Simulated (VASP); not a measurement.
Collinear spin orders of MnSb (NiAs type), each at the geometry relaxed in the ferromagnetic state (one order's cell is shown).

```yaml
crystal:
  lattice:
    - [2.06833, -3.58245, 0.00000]
    - [2.06833, 3.58245, 0.00000]
    - [0.00000, 0.00000, 5.74472]
  atoms:
    - { symbol: Mn, position: [0.00000, 0.00000, 0.50000], spin: 3.8 }
    - { symbol: Mn, position: [0.00000, 0.00000, 0.00000], spin: 3.8 }
    - { symbol: Sb, position: [0.33333, 0.66667, 0.25000] }
    - { symbol: Sb, position: [0.66667, 0.33333, 0.75000] }
```

Method: r2SCAN meta-GGA, VASP's PBE PAW potentials (set 64) (plane waves; VASP 6.6.1). Numerical set-up: 400 eV cut-off, 10×10×6 Γ-centred mesh, Gaussian smearing of 0.050 eV, potentials Mn_pv Sb.

The cells have different k-meshes, which leaves a few meV/atom of noise.

**Question.** Which of these orders lies lowest, and by how much: moments alternating along a3 (doubled cell); ferromagnetic; moments of sites 2 reversed?

**Answer.** The order «ferromagnetic» lies lowest, by 40.2 meV/atom.
```tsv
order	energy over the lowest (meV/atom)	largest site moment (μB)
moments alternating along a3 (doubled cell)	40.2	3.79
ferromagnetic	0.0	3.81
moments of sites 2 reversed	78.9	3.78
```

The compound is MnSb in the NiAs type structure. It was relaxed first.
